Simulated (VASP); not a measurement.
These are LDA (Ceperley-Alder, Perdew-Zunger), VASP's LDA PAW potentials (set 64) (plane waves; VASP) values and carry that method's errors.

A VASP calculation is set up with these files.

File POSCAR:
```
HgSe
6.080
  0.0000000000   0.5000000000   0.5000000000
  0.5000000000   0.0000000000   0.5000000000
  0.5000000000   0.5000000000   0.0000000000
Hg Se
1 1
direct
  0.0000000000   0.0000000000   0.0000000000
  0.2500000000   0.2500000000   0.2500000000
```

KPOINTS:
```
k-points along high-symmetry lines
15
Line-mode
Reciprocal
  0.000000   0.000000   0.000000 ! GAMMA
 -0.500000  -0.500000   0.000000 ! X

 -0.500000  -0.500000   0.000000 ! X
 -0.375000  -0.375000   0.250000 ! U

 -0.375000  -0.000000   0.375000 ! K
  0.000000   0.000000   0.000000 ! GAMMA

  0.000000   0.000000   0.000000 ! GAMMA
  0.000000   0.000000   0.500000 ! L

  0.000000   0.000000   0.500000 ! L
 -0.500000  -0.250000   0.250000 ! W

 -0.500000  -0.250000   0.250000 ! W
 -0.500000  -0.500000   0.000000 ! X
```

**INCAR**
```
SYSTEM = HgSe
PREC = Accurate
ENCUT = 400
EDIFF = 1E-7
NELM = 100
ALGO = Normal
LREAL = .FALSE.
LASPH = .TRUE.
ISMEAR = 0
SIGMA = 0.05
LMAXMIX = 6
LWAVE = .FALSE.
LCHARG = .FALSE.
LORBIT = 11
ICHARG = 11
```

POTCAR, in this order: Hg Se (LDA.64 set). Program: vasp_std. Read from the step before: CHGCAR.

Output of the run:

**OSZICAR**
```
       N       E                     dE             d eps       ncg     rms          rms(c)
DAV:   1     0.955372592658E+02    0.95537E+02   -0.76041E+03  2420   0.993E+02
DAV:   2    -0.961404391124E+00   -0.96499E+02   -0.92151E+02  2690   0.260E+02
DAV:   3    -0.461609763103E+01   -0.36547E+01   -0.36312E+01  2720   0.514E+01
DAV:   4    -0.463564779697E+01   -0.19550E-01   -0.19539E-01  2595   0.368E+00
DAV:   5    -0.463577034095E+01   -0.12254E-03   -0.12253E-03  2690   0.264E-01
DAV:   6    -0.463577165134E+01   -0.13104E-05   -0.13103E-05  2670   0.245E-02
DAV:   7    -0.463577167290E+01   -0.21567E-07   -0.21662E-07  2661   0.260E-03
   1 F= -.46357717E+01 E0= -.46341104E+01  d E =-.332245E-02
```

OUTCAR:
```
 val. band max:        1.6305812104   @ k =   0.0000   0.0000   0.0000

 cond. band min:       1.7067799114   @ k =   0.0000   0.0000   0.0357



 k-point     1 :       0.0000    0.0000    0.0000
  band No.  band energies     occupation
      1     -11.8834      2.00000
      2      -5.5800      2.00000
      3      -5.5800      2.00000
      4      -5.5800      2.00000
      5      -4.8306      2.00000
      6      -4.8306      2.00000
      7       0.5221      2.00000
      8       1.6306      1.46646
      9       1.6306      1.46645
     10       1.6306      1.46645
     11       7.0172      0.00000
     12       7.0172      0.00000
     13       7.0172      0.00000

 k-point     2 :      -0.0357   -0.0357    0.0000
  band No.  band energies     occupation
      1     -11.8758      2.00000
      2      -5.5806      2.00000
      3      -5.5750      2.00000
      4      -5.5750      2.00000
      5      -4.8329      2.00000
      6      -4.8293      2.00000
      7       0.3951      2.00000
      8       1.5921      1.91278
      9       1.5921      1.91277
     10       1.7656      0.00140
     11       6.9072      0.00000
     12       7.0633      0.00000
     13       7.0633      0.00000

 k-point     3 :      -0.0714   -0.0714    0.0000
  band No.  band energies     occupation
      1     -11.8532      2.00000
      2      -5.5820      2.00000
      3      -5.5601      2.00000
      4      -5.5601      2.00000
      5      -4.8395      2.00000
      6      -4.8251      2.00000
      7       0.1144      2.00000
      8       1.4817      2.00000
      9       1.4817      2.00000
     10       2.0685      0.00000
     11       6.6341      0.00000
     12       7.1974      0.00000
     13       7.1974      0.00000

 k-point     4 :      -0.1071   -0.1071    0.0000
  band No.  band energies     occupation
      1     -11.8166      2.00000
      2      -5.5830      2.00000
      3      -5.5357      2.00000
      4      -5.5357      2.00000
...
```

The density is held fixed in this step, so its total energy and stress have no physical meaning. Unless said otherwise, spin-orbit coupling is left out, though it shifts the bands of the heavy elements here.

The compound is HgSe in the zinc blende structure. The cell was not relaxed at this level.
